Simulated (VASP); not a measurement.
# Pr3Br2 (Pm-3m) in VASP: a series of runs, part 3 of 3

VASP 6.6.1.

## (5) Single point, PBE

This run uses another cell than the first one, of 36.19 Å³/atom.

INCAR reads:

```
PREC = Accurate ; ENCUT = 500
EDIFF = 1E-6 ; ISMEAR = 0
SIGMA = 0.1 ; LREAL = F
LASPH = T ; NELM = 200
ALGO = Normal ; ISIF = 2
LWAVE = F ; LCHARG = F
GGA = PE ; NBANDS = 32
GGA_COMPAT = F ; LMAXMIX = 6
```

KPOINTS reads:

```
Automatic mesh
0
Gamma
  8 8 8
```

POSCAR reads:

```
Pr3Br2
1.0
    5.6561224208      0.0000000000      0.0000000000
    0.0000000000      5.6561224208      0.0000000000
    0.0000000000      0.0000000000      5.6561224208
Pr Br
3 2
Direct
    0.0000000000      0.5000000000      0.5000000000
    0.5000000000      0.0000000000      0.5000000000
    0.5000000000      0.5000000000      0.0000000000
    0.0000000000      0.0000000000      0.0000000000
    0.5000000000      0.5000000000      0.5000000000
```

Potentials or basis: VASP PAW PBE potentials, release 64 (Pr_3, Br), 4f in core.

Launch:

```sh
> cat potpaw_PBE.64/Pr_3/POTCAR potpaw_PBE.64/Br/POTCAR > POTCAR
> mpirun -np 1 vasp_std > vasp.out
```

OUTCAR:

```text
PREC = Accurate
   ENCUT = 500
   EDIFF = 1E-6
   ISMEAR = 0
   LREAL = F
   LASPH = T
   NELM = 200
   ISIF = 2
   GGA = PE

 ion  position               nearest neighbor table
   1  0.000  0.500  0.500-   5 2.83   5 2.83
   2  0.500  0.000  0.500-   5 2.83   5 2.83
   3  0.500  0.500  0.000-   5 2.83   5 2.83
   4  0.000  0.000  0.000-
   5  0.500  0.500  0.500-   1 2.83   2 2.83   3 2.83   3 2.83   2 2.83   1 2.83

  LATTYP: Found a simple cubic cell.
 ALAT       =     5.6561224208

  Lattice vectors:

 A1 = (   5.6561224208,   0.0000000000,   0.0000000000)
 A2 = (   0.0000000000,   5.6561224208,   0.0000000000)
 A3 = (   0.0000000000,   0.0000000000,   5.6561224208)

Analysis of symmetry for initial positions (statically):
=====================================================================
 Subroutine PRICEL returns:
 Original cell was already a primitive cell.

 Routine SETGRP: Setting up the symmetry group for a
 simple cubic supercell.

 Subroutine GETGRP returns: Found 48 space group operations
 (whereof 48 operations were pure point group operations)
 out of a pool of 48 trial point group operations.

The static configuration has the point symmetry O_h .

Analysis of symmetry for dynamics (positions and initial velocities):
=====================================================================
 Subroutine PRICEL returns:
 Original cell was already a primitive cell.

 Routine SETGRP: Setting up the symmetry group for a
 simple cubic supercell.

 Subroutine GETGRP returns: Found 48 space group operations
 (whereof 48 operations were pure point group operations)
 out of a pool of 48 trial point group operations.

The dynamic configuration has the point symmetry O_h .

 Subroutine INISYM returns: Found 48 space group operations
 (whereof 48 operations are pure point group operations),
 and found     1 'primitive' translations

----------------------------------------------------------------------------------------

                                     Primitive cell

  volume of cell :     180.9491

  direct lattice vectors                    reciprocal lattice vectors
     5.656122421  0.000000000  0.000000000     0.176799568  0.000000000  0.000000000
     0.000000000  5.656122421  0.000000000     0.000000000  0.176799568  0.000000000
     0.000000000  0.000000000  5.656122421     0.000000000  0.000000000  0.176799568

  length of vectors
     5.656122421  5.656122421  5.656122421     0.176799568  0.176799568  0.176799568

  position of ions in fractional coordinates (direct lattice)
     0.000000000  0.500000000  0.500000000
     0.500000000  0.000000000  0.500000000
     0.500000000  0.500000000  0.000000000
     0.000000000  0.000000000  0.000000000
     0.500000000  0.500000000  0.500000000

  ion indices of the primitive-cell ions
   primitive index   ion index
                 1           1
                 2           2
                 3           3
                 4           4
                 5           5

----------------------------------------------------------------------------------------

 KPOINTS: Automatic mesh

Automatic generation of k-mesh.
 Grid dimensions read from file:
 generate k-points for:    8    8    8

 Generating k-lattice:

  Cartesian coordinates                     Fractional coordinates (reciprocal lattice)
     0.022099946  0.000000000  0.000000000     0.125000000  0.000000000  0.000000000
     0.000000000  0.022099946  0.000000000     0.000000000  0.125000000  0.000000000
     0.000000000  0.000000000  0.022099946     0.000000000  0.000000000  0.125000000

  Length of vectors
     0.022099946  0.022099946  0.022099946

  Shift w.r.t. Gamma in fractional coordinates (k-lattice)
     0.000000000  0.000000000  0.000000000

 Subroutine IBZKPT returns following result:
 ===========================================

 Found     35 irreducible k-points:

 Following reciprocal coordinates:
            Coordinates               Weight
  0.000000  0.000000  0.000000      1.000000
  0.125000  0.000000  0.000000      6.000000
  0.250000  0.000000  0.000000      6.000000
  0.375000  0.000000  0.000000      6.000000
  0.500000  0.000000  0.000000      3.000000
  0.125000  0.125000  0.000000     12.000000
[... 16 lines left out ...]
  0.375000  0.375000  0.125000     24.000000
  0.500000  0.375000  0.125000     24.000000
 [... further k-points ...]
   k-points           NKPTS =     35   k-points in BZ     NKDIM =     35   number of bands    NBANDS=     32
   number of dos      NEDOS =    301   number of ions     NIONS =      5
   total plane-waves  NPLWV =  74088
   dimension x,y,z NGX =    42 NGY =   42 NGZ =   42
   dimension x,y,z NGXF=    84 NGYF=   84 NGZF=   84
   ions per type =               3   2
   NGX,Y,Z   is equivalent  to a cutoff of  12.34, 12.34, 12.34 a.u.
   NGXF,Y,Z  is equivalent  to a cutoff of  24.69, 24.69, 24.69 a.u.
 SYSTEM =  unknown system
   PREC   = accura    normal or accurate (medium, high low for compatibility)
   ISTART =      0    job   : 0-new  1-cont  2-samecut
   ICHARG =      2    charge: 1-file 2-atom 10-const
   ISPIN  =      1    spin polarized calculation?
   LNONCOLLINEAR =      F non collinear calculations
   LSORBIT =      F    spin-orbit coupling
   LASPH  =      T    aspherical Exc in radial PAW
   ENCUT  =  500.0 eV  36.75 Ry    6.06 a.u.  10.31 10.31 10.31*2*pi/ulx,y,z
   NELM   =    200;   NELMIN=  2; NELMDL= -5     # of ELM steps
   EDIFF  = 0.1E-05   stopping-criterion for ELM
   LREAL  =      F    real-space projection
   EDIFFG = 0.1E-04   stopping-criterion for IOM
   NSW    =      0    number of steps for IOM
   IBRION =     -1    ionic relax: 0-MD 1-quasi-New 2-CG
   NFREE  =      0    steps in history (QN), initial steepest desc. (CG)
   ISIF   =      2    stress and relaxation
   ISYM   =      2    0-nonsym 1-usesym 2-fastsym
   POTIM  = 0.5000    time-step for ionic-motion
   TEBEG  =    0.0;   TEEND  =   0.0 temperature during run
   PSTRESS=    0.0 pullay stress
   NELECT =      47.0000    total number of electrons
   NUPDOWN=      -1.0000    fix difference up-down
   EMIN   =  10.00;   EMAX   =-10.00  energy-range for DOS
   EFERMI =   0.00;   METHOD = LEGACY
   ISMEAR =     0;   SIGMA  =   0.10  broadening in eV -4-tet -1-fermi 0-gaus
   EFERMI_NEDOS =   21; number of points for ismear=-14 and -15
   IALGO  =     38    algorithm
   IMIX   =      4    mixing-type and parameters
     AMIX     =   0.40;   BMIX     =  1.00
     AMIX_MAG =   1.60;   BMIX_MAG =  1.00
  volume/ion in A,a.u.               =      36.19       244.22
  Fermi-wavevector in a.u.,A,eV,Ry     =   1.044533  1.973880 14.844613  1.091048
  Thomas-Fermi vector in A             =   2.179289
   LORBIT       =      0    0 simple, 1 ext, 2 COOP (PROOUT), +10 PAW based schemes
   GGA     = PE    functional components
   LHFCALC =     F    Hartree Fock is set to
   AEXX    =    0.0000 exact exchange contribution
   IVDW    =     0    specifies the selected vdW correction
   LEPSILON=     F    determine dielectric tensor
   LRPA    =     F    only Hartree local field effects (RPA)
 non-spin polarized calculation
 Gauss-broadening in eV      SIGMA  =   0.10
  energy-cutoff  :      500.00
  volume of cell :      180.95
 maximum number of plane-waves:      4636
 NGX is ok and might be reduce to    42
   NGX = 21   NGY = 21   NGZ = 21

 number of electron      46.9999992 magnetization

 Free energy of the ion-electron system (eV)
  ---------------------------------------------------
  ext. energy  EPLUGINS =         0.00000000
  ---------------------------------------------------
  free energy    TOTEN  =       -18.55149054 eV

  energy without entropy =      -18.49848887  energy(sigma->0) =      -18.52498970

 E-fermi :   3.4521     XC(G=0):  -8.8612

 val. band max:        3.4382306622   @ k =   0.3750   0.3750   0.3750
 cond. band min:       3.4525311462   @ k =   0.3750   0.3750   0.2500
 fundamental gap:      0.0143004840
 Fermi energy:         3.4521336102

 k-point     1 :       0.0000    0.0000    0.0000
  band No.  band energies     occupation
      1     -33.6671      2.00000
      2     -33.6037      2.00000
      3     -33.6037      2.00000
      4     -15.9717      2.00000
      5     -15.9717      2.00000
      6     -15.9717      2.00000
[... 829 lines left out ...]
     31       5.3864      0.00000
     32       5.6949      0.00000

 [... further k-points ...]

------------------------ aborting loop because EDIFF is reached ----------------------------------------

  FORCE on cell =-STRESS in cart. coord.  units (eV):
  Direction    XX          YY          ZZ          XY          YZ          ZX
  --------------------------------------------------------------------------------------
  -------------------------------------------------------------------------------------
  Total       -0.0392307     -0.0392307     -0.0392307      0.0000000      0.0000000     -0.0000000
  in kB       -0.3473606     -0.3473606     -0.3473606      0.0000000      0.0000000     -0.0000000
  external PRESSURE =      -0.3473606 kB  Pullay stress =       0.0000000 kB

 VOLUME and BASIS-vectors are now :
 -----------------------------------------------------------------------------
  energy-cutoff  :      500.00
  volume of cell :      180.95
      direct lattice vectors                 reciprocal lattice vectors
     5.656122421  0.000000000  0.000000000     0.176799568  0.000000000  0.000000000
     0.000000000  5.656122421  0.000000000     0.000000000  0.176799568  0.000000000
     0.000000000  0.000000000  5.656122421     0.000000000  0.000000000  0.176799568

 POSITION                                       TOTAL-FORCE (eV/Angst)
 -----------------------------------------------------------------------------------
      0.00000      2.82806      2.82806         0.000000      0.000000      0.000000
      2.82806      0.00000      2.82806         0.000000      0.000000      0.000000
      2.82806      2.82806      0.00000         0.000000      0.000000      0.000000
      0.00000      0.00000      0.00000         0.000000      0.000000      0.000000
      2.82806      2.82806      2.82806         0.000000      0.000000      0.000000
 -----------------------------------------------------------------------------------
    total drift:                                0.000000     -0.000000      0.000000

  FREE ENERGIE OF THE ION-ELECTRON SYSTEM (eV)
  ---------------------------------------------------
  free  energy   TOTEN  =       -18.5514905363 eV

  energy  without entropy=      -18.4984888659  energy(sigma->0) =      -18.52498970
```

OSZICAR:

```text
N       E                     dE             d eps       ncg     rms          rms(c)
DAV:   1     0.371814692376E+03    0.37181E+03   -0.20374E+04  2240   0.125E+03
DAV:   2     0.980207035919E+01   -0.36201E+03   -0.35123E+03  2760   0.307E+02
DAV:   3    -0.171397481948E+02   -0.26942E+02   -0.26352E+02  3328   0.700E+01
DAV:   4    -0.187511125163E+02   -0.16114E+01   -0.15928E+01  3560   0.157E+01
DAV:   5    -0.187947394908E+02   -0.43627E-01   -0.43590E-01  3112   0.225E+00    0.102E+01
DAV:   6    -0.186023531126E+02    0.19239E+00   -0.27018E-01  2848   0.257E+00    0.654E+00
DAV:   7    -0.185537879481E+02    0.48565E-01   -0.27274E-01  2800   0.316E+00    0.120E+00
DAV:   8    -0.185512156734E+02    0.25723E-02   -0.26016E-02  3424   0.570E-01    0.181E-01
DAV:   9    -0.185514110151E+02   -0.19534E-03   -0.16421E-03  3056   0.163E-01    0.103E-01
DAV:  10    -0.185514911595E+02   -0.80144E-04   -0.12515E-04  3296   0.567E-02    0.182E-02
DAV:  11    -0.185514906311E+02    0.52837E-06   -0.21816E-05  2952   0.203E-02    0.520E-03
DAV:  12    -0.185514905363E+02    0.94793E-07   -0.10681E-06  2104   0.567E-03
   1 F= -.18551491E+02 E0= -.18524990E+02  d E =-.530017E-01
```

Wall time 3.1 min (1 thread of Intel Xeon Platinum 8488C (Sapphire Rapids), shared host); peak memory 0.36 GiB.

What came out:

```yaml
Free_energy: -18.5515 eV
Pressure: 0.0 GPa
Band_gap_on_the_k_mesh: zero (an odd number of electrons rules out a gap without spin polarisation)
```

Levels at points of the mesh, in eV from the Fermi level:
```csv
k point,band 22,band 23,band 24,band 25,band 26,band 27
"(0.00, 0.00, 0.00)",-1.40,-1.40,-1.40,-0.84,-0.84,1.52
"(0.50, 0.00, 0.00)",-0.45,-0.04,0.08,0.08,0.24,1.22
"(0.50, 0.50, 0.00)",0.02,0.50,0.52,0.52,0.83,1.01
"(0.50, 0.50, 0.50)",-0.11,-0.11,-0.11,0.66,0.66,0.66
```

Caveat: spin-orbit coupling is left out, which moves the levels of the heavy elements; the 4f electrons are frozen in the core, so they carry no moment and show no levels; an odd number of electrons without spin polarisation forces a metal; a magnetic or distorted state may lie lower; the run has no spin polarisation. Spin polarisation is off, so any magnetic state and its effect on volume and gap are missing.

## (6) Relaxation of cell and atoms, PBE

This run uses another cell than the first one, of 36.08 Å³/atom.

INCAR reads:

```
SYSTEM = Pr3Br2
  PREC = Accurate
  ENCUT = 500
  EDIFF = 1E-7
  ISMEAR = 0
  SIGMA = 0.1
  LREAL = .False.
  LASPH = .True.
  NELM = 200
  ALGO = Normal
  ISIF = 3
  LWAVE = .False.
  LCHARG = .False.
  GGA = PE
  IBRION = 2
  NSW = 100
  EDIFFG = -0.01
  GGA_COMPAT = .False.
  NELMIN = 4
  LMAXMIX = 6
```

KPOINTS reads:

```
Automatic mesh
0
Gamma
  8 8 8
  0 0 0
```

Changes to POSCAR since step 5:

```diff
@@ -2,5 +2,5 @@
 1.0
-    5.6561224208      0.0000000000      0.0000000000
-    0.0000000000      5.6561224208      0.0000000000
-    0.0000000000      0.0000000000      5.6561224208
+    5.6503111676      0.0000000000      0.0000000000
+    0.0000000000      5.6503111676      0.0000000000
+    0.0000000000      0.0000000000      5.6503111676
 Pr Br
```

Potentials or basis: VASP PAW PBE potentials, release 64 (Pr_3, Br), 4f in core.

Launch:

```sh
> cat potpaw_PBE.64/Pr_3/POTCAR potpaw_PBE.64/Br/POTCAR > POTCAR
> mpirun -np 1 vasp_std > vasp.out
```

Run time: 5.2 min. Hardware: 1 thread of Intel Xeon Platinum 8488C (Sapphire Rapids), shared host; peak memory 0.36 GiB.

Results (log left out):

```
Free energy                           : -18.5515 eV
Relaxed volume                        : 36.17 Å³/atom
Relaxed cell                          : a = 5.655 Å, b = 5.655 Å, c = 5.655 Å, α = 90.00°, β = 90.00°, γ = 90.00°
Space group after relaxing (to 0.1 Å) : Pm-3m (No. 221)
Energy gained by relaxing             : 0.0 meV/atom
Ionic steps                           : 2
Pressure after relaxing               : 0.0 GPa
Band gap on the k mesh                : zero (an odd number of electrons rules out a gap without spin polarisation)
```

Final structure:
```xyz
5
Lattice="5.6552 0.0000 0.0000 0.0000 5.6552 0.0000 0.0000 0.0000 5.6552" Properties=species:S:1:pos:R:3 pbc="T T T"
Pr    0.0000    2.8276    2.8276
Pr    2.8276    0.0000    2.8276
Pr    2.8276    2.8276    0.0000
Br    0.0000    0.0000    0.0000
Br    2.8276    2.8276    2.8276
```

Levels at points of the mesh, in eV from the Fermi level:
```
           k point  band 20  band 21  band 22  band 23  band 24  band 25  band 26  band 27  band 28
(0.00, 0.00, 0.00)    -3.77    -1.94    -1.41    -1.41    -1.41    -0.84    -0.84     1.52     1.52
(0.50, 0.00, 0.00)    -3.92    -1.20    -0.45    -0.04     0.08     0.08     0.24     1.22     1.37
(0.50, 0.50, 0.00)    -4.00     0.02     0.02     0.50     0.52     0.52     0.83     1.01     1.01
(0.50, 0.50, 0.50)    -3.96    -0.29    -0.11    -0.11    -0.11     0.66     0.66     0.66     2.50
```

Caveat: spin-orbit coupling is left out, which moves the levels of the heavy elements; the 4f electrons are frozen in the core, so they carry no moment and show no levels; an odd number of electrons without spin polarisation forces a metal; a magnetic or distorted state may lie lower; the run has no spin polarisation.

## (7) The runs side by side

| task | cell | k mesh | gap on the mesh (eV) | pressure (GPa) | relaxed volume (Å³/atom) |
| --- | --- | --- | --- | --- | --- |
| single point | a = 4.721 Å, 5 atoms | 4 × 4 × 4 | none | 68.1 | - |
| single point | a = 5.650 Å, 5 atoms | 4 × 4 × 4 | none | 0.2 | - |
| relaxation of cell and atoms | relaxed from a = 4.721 Å, 5 atoms | 4 × 4 × 4 | none | 0.1 | 36.15 |
| single point | a = 5.656 Å, 5 atoms | 8 × 8 × 8 | none | 0.0 | - |
| relaxation of cell and atoms | relaxed from a = 5.650 Å, 5 atoms | 8 × 8 × 8 | none | 0.0 | 36.17 |

Alike in all rows: level PBE; potentials or basis VASP PAW PBE potentials, release 64 (Pr_3, Br), 4f in core; no spin polarisation; cutoff (eV) 500; smearing gaussian 0.1 eV.

Caveats: spin-orbit coupling is left out, which moves the levels of the heavy elements; the 4f electrons are frozen in the core, so they carry no moment and show no levels; an odd number of electrons without spin polarisation forces a metal; a magnetic or distorted state may lie lower; the run has no spin polarisation; the cell stands under pressure (at least some runs); the volume moved by over 15 % at a fixed basis, so the end points are rough (at least some runs).

Total energies depend on the potentials used, so only differences within one code and one set of settings carry meaning.

The gap in the log of VASP goes by the Fermi energy; the results here count the filled bands.